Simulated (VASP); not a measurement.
Level of theory: PBE GGA, VASP's PBE PAW potentials (set 64) (plane waves; VASP 6.6.1).

VASP input:

### INCAR
```
LASPH = .TRUE.   # aspherical one-centre terms
GGA = PE
NELM = 100   # most electronic steps
PREC = Normal
ENCUT = 500   # plane-wave cut-off (eV)
LREAL = .FALSE.   # projection in real space or not
SYSTEM = SnSe2
LCHARG = .FALSE.
LWAVE = .TRUE.
SIGMA = 0.01   # width (eV)
EDIFF = 1E-8   # SCF stop (eV)
ISMEAR = 0
ALGO = Normal   # blocked Davidson
```

POSCAR:
```
SnSe2
1.0
  3.8419000000   0.0000000000   0.0000000000
 -1.9209500000   3.3271830000   0.0000000000
  0.0000000000   0.0000000000   6.4858800000
Sn Se
1 2
direct
  0.0000000000   0.0000000000   0.0000000000
  0.6666670000   0.3333330000   0.7571000000
  0.3333330000   0.6666670000   0.2429000000
```

**KPOINTS**
```
Automatic mesh
0
Gamma
4 4 2
0 0 0
```

POTCAR, in this order: Sn_d_GW Se_GW (PBE.64 set). Program: vasp_std.

Q: What will the output report for the number of irreducible k-points (NKPTS), largest plane-wave count, number of space-group operations, FFT grid (NGX, NGY, NGZ)?

A: 
```
Item                                           Value
--------------------------------------  ------------
number of irreducible k-points (NKPTS)             8
largest plane-wave count                        2118
number of space-group operations                  12
FFT grid (NGX, NGY, NGZ)                24 × 24 × 36
```

The structure comes from a computed database's SnSe2 entry (P-3m1); how it stands against other phases isn't given here. The cell was not relaxed at this level. The k-mesh is coarse (spacing up to 0.48 per Å, 2π included), so energies and band gaps from this run may not be converged in it; the set-up counts above are exact for this input.
